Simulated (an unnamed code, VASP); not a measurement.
## BeTe in two plane-wave programs

One calculation is typed for both programs; each brings its own data sets. How far apart do they land? The cell is generated by rule, not measured, and may not be a known phase. The structure shown is the end of the unnamed-code relaxation below.

Main program and level: unnamed code; plane waves, with VASP 6.6.1 beside it; PBEsol.

The structure was built from a prototype and need not be the compound's stable phase.

## Step 1: Starting point

Symmetry: I-4m2, No. 119, tetragonal system. Conventional cell: a = 4.059 Å, b = 4.059 Å, c = 5.491 Å, α = 90.00°, β = 90.00°, γ = 90.00°. Nearest to Be lie 4 Te at 2.45 Å. Nearest to Te lie 4 Be at 2.45 Å. Farther neighbours and most contacts between anions are not listed.

## Step 2: unnamed code: relaxation, PBEsol

The unnamed code runs on its default PAW (the set named soft_2) files.

This run makes the geometry at which the two programs are then compared.

Input file input.yaml:

```yaml
crystal:
  lattice:
    - [4.059, 0.0, 0.0]
    - [0.0, 4.059, 0.0]
    - [0.0, 0.0, 5.6037950052]
  atoms:
    - { symbol: Be, position: [0.0, 0.0, 0.0] }
    - { symbol: Te, position: [0.5, 0.0, 0.25] }
    - { symbol: Be, position: [0.5, 0.5, 0.5] }
    - { symbol: Te, position: [0.0, 0.5, 0.75] }
kpoints:
  mp_grid: { grid: [6, 6, 4] }
scf:
  occupations: { method: fixed }
  max_iter: 120
hamiltonian:
  xc: pbesol
output: {}
relax:
  f_tol: 0.01
  max_steps: 40
  cell: { fix: [a, b, angles] }
```

Launch:

```bash
$ dft run input.yaml --threads 4 --pin off --max-ram 10240MiB --backend cpu --events-out ev --progress --plain --runs-dir out
```

Numbers of over 12 decimals in the logs are rounded to 6 here.

The log of the run:

```text
Engine: dft, aarch64-unknown-linux-gnu
Pseudopotentials: kind: paw
Pseudopotential: Be, paw, valence charge 2, recommended cutoff 420 eV (normal), Be.paw
Pseudopotential: Te, paw, valence charge 16, recommended cutoff 420 eV (normal), Te.paw
Functional definition: PBEsol
  exchange = pbesol_x
  correlation = pbesol_c
Crystal: 4 atoms, lattice volume = 92.325 Å³
Basis set: ecut = 420 eV, 1835 PW (Γ), exchange–correlation on 60×60×80 points (8 copies of the dense FFT grid, shifted against one another)
Bands: 22, of which v1, the nominal top of the filled ones, is band 18 counted from 1 (17 counted from 0)
Symmetry: 16 space group operations
Space group: I-4m2 (ITA 119), of the structure as read, at distance tolerance 4.5e-5 Å
k-points: 30 of 144 (time reversal used)
Non-local potential: Be, projectors of the file, l = 0: 2, l = 1: 2, l = 2: 1
Non-local potential: Te, projectors of the file, l = 0: 2, l = 1: 2, l = 2: 2, l = 3: 2
PAW form: soft (Blöchl's): semilocal exchange-correlation on the pseudo side does not see the compensation charge
PAW frozen core: Be, regenerated for the run's functional, and the local potential with it (the file was generated under x = pbe(κ = 0.804, μ = 0.219515), c = pbe(β = 0.066725))
PAW frozen core: Te, regenerated for the run's functional, and the local potential with it (the file was generated under x = pbe(κ = 0.804, μ = 0.219515), c = pbe(β = 0.066725))
PAW one-centre angular grid: Be, 110 points (default); XC on 64 Gauss nodes
PAW one-centre angular grid: Te, 590 points (default); XC on 64 Gauss nodes
Initial density: superposition of atomic densities (neutral atoms: chi_scale 0, normalization atom), corrected by the library's trained network
Initial wavefunctions: pseudopotential atomic-orbital guess
Functional: x = pbesol(κ = 0.804, μ = 0.123457), c = pbesol(β = 0.046)
SCF iter   1: F=—  HF=-13985.089073 eV  |F-HF|=—  |Δ(HF+E_count)|=         —  Δρ=2.59e-3  dr2=8.45e-3  ethr=1.77e-3  ⟨swp⟩=5.5  Hψ=2886  notcnv=0  defer=50
preconditioner: auto → Resta (q_TF=auto, 2.332 Å⁻¹)  ε∞=4.1  [insulator: Δε(μ)=1.778 eV  Ē_g=8.814 eV  n_scr=20 (ndim 8)  ℏωp=15.5 eV  f_vac=0.012  ε∞_Penn≈4.1]
SCF iter   2: F=—  HF=-13985.086087 eV  |F-HF|=—  |Δ(HF+E_count)|=   2.99e-3  Δρ=1.15e-3  dr2=1.55e-3  ethr=2.35e-5  ⟨swp⟩=2.1  Hψ=1104  notcnv=0  defer=60
SCF iter   3: F=—  HF=-13985.085667 eV  |F-HF|=—  |Δ(HF+E_count)|=   4.19e-4  Δρ=2.82e-4  dr2=1.32e-4  ethr=4.31e-6  ⟨swp⟩=3.0  Hψ=1260  notcnv=0  defer=60
SCF iter   4: F=—  HF=-13985.085653 eV  |F-HF|=—  |Δ(HF+E_count)|=   1.45e-5  Δρ=1.28e-4  dr2=2.79e-5  ethr=3.67e-7  ⟨swp⟩=2.7  Hψ=1112  notcnv=0  defer=48
SCF iter   5: F=—  HF=-13985.085545 eV  |F-HF|=—  |Δ(HF+E_count)|=   1.08e-4  Δρ=4.59e-5  dr2=3.23e-6  ethr=7.75e-8  ⟨swp⟩=2.0  Hψ=900  notcnv=0  defer=35
SCF iter   6: F=—  HF=-13985.085544 eV  |F-HF|=—  |Δ(HF+E_count)|=   9.56e-7  Δρ=1.11e-5  dr2=1.59e-7  ethr=8.97e-9  ⟨swp⟩=2.1  Hψ=927  notcnv=0  defer=36
SCF iter   7: F=-13985.085544 eV  HF=-13985.085544 eV  |F-HF|=1.35e-10  |Δ(HF+E_count)|=   1.86e-8  Δρ=9.49e-7  dr2=1.58e-9  ethr=2.78e-10  ⟨swp⟩=5.0  Hψ=2253  notcnv=0
SCF 1 converged in 7 iterations: F = -13985.085544 eV  dr2 = 1.58e-9
  greatest PAW one-centre occupation: 0.998 electrons in one spin orbital (limit 2), on the Te atom at site 3 (counted from 0), in its partial waves of l = 2
relax step   1: F+E_penalty+E_count = -13985.08554421 eV  Δ(F+E_penalty+E_count) = +0.000e0 eV  max|allowed force component| = 1.090e-16 eV/Å  Δτ_max = 0.0000 Å  P = -2.609 GPa  Ω = 92.325 Å³  fix = [a, b, alpha, beta, gamma]  reactions: a -3.031, b -3.031 GPa  (7 SCF iters, dr2 threshold 1.00e-7 eV, accepted)
[...]
relax step   2: F+E_penalty+E_count = -13985.09459393 eV  Δ(F+E_penalty+E_count) = -9.050e-3 eV  max|allowed force component| = 1.115e-16 eV/Å  Δτ_max = 0.0000 Å  P = -1.113 GPa  Ω = 89.712 Å³  energy of the carried Pulay correction = +3.755e-4 eV  fix = [a, b, alpha, beta, gamma]  reactions: a -2.032, b -2.032 GPa  (5 SCF iters, dr2 threshold 4.00e-7 eV, accepted)
[...]
relax step   3: F+E_penalty+E_count = -13985.09616627 eV  Δ(F+E_penalty+E_count) = -1.572e-3 eV  max|allowed force component| = 7.047e-17 eV/Å  Δτ_max = 0.0000 Å  P = -1.570 GPa  Ω = 90.474 Å³  energy of the carried Pulay correction = +2.649e-4 eV  fix = [a, b, alpha, beta, gamma]  reactions: a -2.348, b -2.348 GPa  (4 SCF iters, dr2 threshold 4.00e-7 eV, accepted)
[...]
relax step   4: F+E_penalty+E_count = -13985.09590062 eV  Δ(F+E_penalty+E_count) = +2.656e-4 eV  max|allowed force component| = 7.671e-17 eV/Å  Δτ_max = 0.0000 Å  P = -1.571 GPa  Ω = 90.474 Å³  fix = [a, b, alpha, beta, gamma]  reactions: a -2.348, b -2.348 GPa  stress off target by 1.77e-2 GPa on what of the cell is left free  SCF on the basis re-selected at this cell (its energy is not comparable with the rows above)  (5 SCF iters)
basis re-selected at this cell: Δ(F+E_penalty+E_count) = +2.656e-4 eV, ΔP = -0.001 GPa vs the last step (what re-selecting the basis moved, of the pressure what is left beyond the Pulay correction that the steps carried, after the strain that the cell walked since its last selection, with what the two solves' SCF thresholds leave and, on support functions, any second-order correction that the steps lacked; it is no m [...]
SCF converged after 5 iterations
Free energy (F): -13985.095901 eV
Harris-Foulkes:  -13985.095901 eV  (|F-HF|=9.09e-12)
Internal energy: -13985.095901 eV  (E = F + TS)
E sigma→0 (E₀):  -13985.095901 eV
Fermi energy:    7.283160 eV
--- Per-component energies (eV) ---
  E_band       = -543.526155
  E_kinetic    = 399.538256
  E_local      = -2765.052964  (includes V_loc(G=0)·N_el)
  E_nonlocal   = -605.651659
  E_hartree    = 1720.973887
  E_xc         = -284.424466
  E_vxc        = -248.174642  (∫ρ·V_xc dr)
  E_paw        = -9285.545888  (= ΣΔE_a)
  E_vpaw       = -766.132691  (= ΣTr[D̂ρ^β])
  E_aug_tail   = -0.000341  (compensation charges beyond the density's cutoff)
  E_ewald      = -3165.701417
  E_core_change = 0.768693  (= ΣΔE_core)
  E_smearing   = -0.000000  (= −TS)
  E_closure    = -0.000000  (closes the sum)
  Σ components = -13985.095901   (vs F -13985.095901, Δ=0.00e0)
--- Forces (eV/Å), atoms counted from 1 ---
  atom   1  Be    -0.00000000    -0.00000000     0.00000000
  atom   2  Te    -0.00000000    -0.00000000    -0.00000000
  atom   3  Be    -0.00000000    -0.00000000     0.00000000
  atom   4  Te    -0.00000000    -0.00000000     0.00000000
  max |Σ_I F_I| component: 3.53e-16 eV/Å
--- Stress (GPa, compression-positive) ---
       -2.348102       0.000000      -0.000000
        0.000000      -2.348102      -0.000000
       -0.000000       0.000000      -0.017690
  P = ⅓ Tr σ = -1.5713 GPa (-15.713 kbar)
--- Relaxed structure (3 steps of the walk, 3 accepted, 1 SCFs on fresh bases) ---
  F+E_penalty+E_count = -13985.09590062 eV   max|allowed force component| = 7.671e-17 eV/Å   (the final SCF, on the basis selected at the relaxed cell)
  cell:  # Å, volume = 90.4738 Å³
    - [4.059, 0, 0]
    - [0, 4.059, 0]
    - [0, 0, 5.491419]
  atoms:
    - { symbol: Be, position: [0, 0, 0] }
    - { symbol: Te, position: [0.5, 0, 0.25] }
    - { symbol: Be, position: [0.5, 0.5, 0.5] }
    - { symbol: Te, position: [0, 0.5, 0.75] }
```

Wall time 4.9 s (4 threads of Arm Neoverse V1, shared host); peak memory 0.36 GiB.

Reading the cycles: dr2 is the Hartree energy of the density residual (eV), the measure of convergence; HF is the Harris–Foulkes estimate of the energy, which meets the free energy F at convergence.

## Step 3: VASP: single point, PBEsol

The same cell, functional and mesh now go to VASP, with its own data sets.

Lines of VASP's logs that name or quote its potential files are left out.

Input file INCAR:

```
PREC = Accurate
ENCUT = 520
EDIFF = 1E-6
ISMEAR = 0
SIGMA = 0.01
LREAL = False
LASPH = True
NELM = 100
ALGO = Normal
ISIF = 2
LWAVE = False
LCHARG = True
GGA = PS
LELF = True
LVHAR = True
NBANDS = 16
```

Input file POSCAR:

```
BeTe
1.0
    4.0590000000      0.0000000000      0.0000000000
    0.0000000000      4.0590000000      0.0000000000
    0.0000000000      0.0000000000      5.4914193976
Be Te
2 2
Direct
    0.0000000000      0.0000000000      0.0000000000
    0.5000000000      0.5000000000      0.5000000000
    0.5000000000      0.0000000000      0.2500000000
    0.0000000000      0.5000000000      0.7500000000
```

Input file KPOINTS:

```
Automatic mesh
0
Gamma
  6 6 4
```

PAW data sets: Be and Te (PBE family, release 64).

Launch:

```bash
$ mpirun -np 1 vasp_std > vasp.out
```

The log of the run:

```text
[banner, memory and clock lines left out]
POSCAR found type information on POSCAR BeTe
 POSCAR found :  2 types and       4 ions
|                                                                             |
|                                                                             |
|     You enforced a specific xc type in the INCAR file but a different       |
|     [... a line on the potential file left out ...]
|     I HOPE YOU KNOW WHAT YOU ARE DOING!                                     |
|                                                                             |

 LDA part: xc-table for (Slater+PW92), standard interpolation
 POSCAR, INCAR and KPOINTS ok, starting setup
 FFT: planning ... GRIDC
 FFT: planning ... GRID_SOFT
 FFT: planning ... GRID
 WAVECAR not read
 entering main loop
N       E                     dE             d eps       ncg     rms          rms(c)
DAV:   1     0.468169517459E+02    0.46817E+02   -0.57994E+03   960   0.804E+02
DAV:   2    -0.129889084392E+02   -0.59806E+02   -0.53996E+02  1312   0.123E+02
DAV:   3    -0.165914024041E+02   -0.36025E+01   -0.35836E+01  1320   0.347E+01
DAV:   4    -0.166504712605E+02   -0.59069E-01   -0.59061E-01  1304   0.504E+00
DAV:   5    -0.166512620760E+02   -0.79082E-03   -0.79081E-03  1296   0.497E-01    0.549E+00
DAV:   6    -0.164677614775E+02    0.18350E+00   -0.86835E-02  1144   0.153E+00    0.334E+00
DAV:   7    -0.164008310329E+02    0.66930E-01   -0.13088E-01  1184   0.180E+00    0.426E-01
DAV:   8    -0.164004596935E+02    0.37134E-03   -0.66147E-03  1096   0.535E-01    0.805E-02
DAV:   9    -0.164006081957E+02   -0.14850E-03   -0.38208E-04  1248   0.117E-01    0.282E-02
DAV:  10    -0.164006459279E+02   -0.37732E-04   -0.22809E-05  1080   0.266E-02    0.161E-02
DAV:  11    -0.164006590660E+02   -0.13138E-04   -0.11793E-05  1168   0.193E-02    0.345E-03
DAV:  12    -0.164006593346E+02   -0.26863E-06   -0.49643E-07   800   0.387E-03
   1 F= -.16400659E+02 E0= -.16400659E+02  d E =-.104906E-44
```

Hardware: 1 MPI rank of an x86-64 processor (model not recorded), shared host.

OUTCAR, selected parts (step 3):

```text
 ion  position               nearest neighbor table
   1  0.000  0.000  0.000-   3 2.45   4 2.45   4 2.45   3 2.45
   2  0.500  0.500  0.500-   3 2.45   4 2.45   3 2.45   4 2.45
   3  0.500  0.000  0.250-   1 2.45   2 2.45   2 2.45   1 2.45
   4  0.000  0.500  0.750-   1 2.45   2 2.45   1 2.45   2 2.45

   2 primitive cells build up your supercell.

   2 primitive cells build up your supercell.

----------------------------------------------------------------------------------------

  volume of cell :      45.2369

  direct lattice vectors                    reciprocal lattice vectors
    -2.029500000 -2.029500000 -2.745709699     0.000000000 -0.246366100 -0.182102281
     2.029500000  2.029500000 -2.745709699     0.246366100  0.000000000 -0.182102281
     2.029500000 -2.029500000  2.745709699     0.246366100 -0.246366100  0.000000000

 Following reciprocal coordinates:
            Coordinates               Weight
  0.000000  0.000000  0.000000      1.000000
  0.166667  0.000000  0.000000      4.000000
  0.333333  0.000000  0.000000      4.000000
  0.500000  0.000000  0.000000      2.000000
  0.166667  0.166667  0.000000      4.000000
  0.333333  0.166667  0.000000      8.000000
  0.500000  0.166667  0.000000      4.000000
  0.333333  0.333333  0.000000      4.000000
  0.500000  0.333333  0.000000      4.000000
  0.500000  0.500000  0.000000      1.000000
  0.000000  0.000000  0.250000      2.000000
  0.166667  0.000000  0.250000      8.000000
[...]
13       9.3611      0.00000
     14      10.9524      0.00000
     15      12.1582      0.00000
     16      12.3274      0.00000

 k-point    13 :       0.3333    0.0000    0.2500
  band No.  band energies     occupation
      1      -6.6044      2.00000
      2      -5.8303      2.00000
      3      -0.2171      2.00000
      4       0.8107      2.00000
      5       2.2247      2.00000
      6       2.9420      2.00000
      7       3.9545      2.00000
      8       3.9650      2.00000
      9       7.8556      0.00000
     10       8.0732      0.00000
     11       9.2872      0.00000
     12       9.6467      0.00000
     13      10.6483      0.00000
     14      10.8423      0.00000
     15      11.4737      0.00000
     16      12.2793      0.00000

 k-point    14 :       0.5000    0.0000    0.2500
  band No.  band energies     occupation
      1      -6.1088      2.00000
      2      -6.1088      2.00000
      3      -0.1760      2.00000
      4      -0.1760      2.00000
      5       3.0040      2.00000
      6       3.0040      2.00000
      7       3.5269      2.00000
      8       3.5269      2.00000
      9       8.2640      0.00000
     10       8.2640      0.00000
     11       9.7289      0.00000
     12       9.7289      0.00000
     13       9.7574      0.00000
     14       9.7574      0.00000
     15      12.8761      0.00000
     16      12.8761      0.00000

 k-point    15 :       0.1667    0.1667    0.2500
  band No.  band energies     occupation
      1      -6.8700      2.00000
      2      -5.7834      2.00000
      3       0.3797      2.00000
      4       1.5468      2.00000
      5       2.0957      2.00000
      6       2.5334      2.00000
      7       3.2478      2.00000
      8       4.4687      2.00000
      9       8.3559      0.00000
     10       8.8590      0.00000
     11       9.0590      0.00000
     12       9.2217      0.00000
     13       9.5802      0.00000
     14      10.4955      0.00000
     15      10.8391      0.00000
     16      13.0328      0.00000

 [... further k-points ...]

------------------------ aborting loop because EDIFF is reached ----------------------------------------

  FORCE on cell =-STRESS in cart. coord.  units (eV):
  Direction    XX          YY          ZZ          XY          YZ          ZX
  --------------------------------------------------------------------------------------
  augment   -52.40601   -52.40601   -52.48808    -0.00000    -0.00000     0.00000
  -------------------------------------------------------------------------------------
  Total       -1.1930199     -1.1930199      0.1152752      0.0000000      0.0000000     -0.0000000
  in kB      -21.1268894    -21.1268894      2.0413795      0.0000000      0.0000000     -0.0000000
  external PRESSURE =     -13.4041331 kB  Pullay stress =       0.0000000 kB

 VOLUME and BASIS-vectors are now :
 -----------------------------------------------------------------------------
  energy-cutoff  :      520.00
  volume of cell :       90.47
      direct lattice vectors                 reciprocal lattice vectors
     4.059000000  0.000000000  0.000000000     0.246366100  0.000000000  0.000000000
     0.000000000  4.059000000  0.000000000     0.000000000  0.246366100  0.000000000
     0.000000000  0.000000000  5.491419398     0.000000000  0.000000000  0.182102281

 POSITION                                       TOTAL-FORCE (eV/Angst)
 -----------------------------------------------------------------------------------
      0.00000      0.00000      0.00000         0.000000     -0.000000      0.000000
      2.02950      2.02950      2.74571        -0.000000     -0.000000      0.000000
      2.02950      0.00000      1.37285        -0.000000      0.000000      0.000000
      0.00000      2.02950      4.11856         0.000000      0.000000     -0.000000
 -----------------------------------------------------------------------------------
    total drift:                               -0.000000     -0.000000     -0.000000

  FREE ENERGIE OF THE ION-ELECTRON SYSTEM (eV)
  ---------------------------------------------------
  free  energy   TOTEN  =       -16.4006593346 eV

  energy  without entropy=      -16.4006593346  energy(sigma->0) =      -16.40065933

[... 9 further parts left out ...]
```

The run ends at a pressure of -1.34 GPa.

## Step 4: Comparison

Known differences besides the potentials themselves: fixed occupations in the unnamed code, narrow Gaussian smearing in VASP; the data sets hold 36 valence electrons in the unnamed code (on its default PAW (the set named soft_2) files) and 16 in VASP; the cutoff is 420 eV in the unnamed code and 520 eV in VASP; the unnamed code makes its cores anew for this functional, VASP keeps those of its PBE data sets; the unnamed code's pressure holds a Pulay correction, VASP's none. Total energies have different zeros and are not compared.

Both answers:

```
              quantity  unnamed  VASP  difference
        pressure (GPa)   -1.57  -1.34       -0.23
gap on the k mesh (eV)   1.574  1.557      +0.017
```

A gap on the mesh is an upper bound, since the band edges may lie between its points.

## Step 5: Results

```yaml
difference_in_gap_on_the_k_mesh_single_point_pbesol: 0.017 eV
```

**Reading.** The difference in gap on the k mesh is 0.017 eV (single point, PBEsol), within the 0.08 eV picked in this series as the mark of a large difference. The data sets hold unlike numbers of valence electrons (36 in the unnamed code and 16 in VASP), so part of the differences may come from the potentials. 1 further pair of this series is not shown here. Such differences can come from data sets, numerical settings and the points named under the comparisons, not from the functional's error against experiment.

[Lines on the potential files, build, host, timing and source positions are cut from VASP's logs without a mark.]

[Logs are printed without paths, hosts, clocks, repeated set-up lines and the standing remarks that a program may print on its own settings, such as how far it seeks lower states.]

[Hosts, paths, dates, database ids (printed as entryN), source tags and the programs' standing remarks are cut or masked in the printed files.]

[VASP runs that did not converge can be left out without a line of their own.]
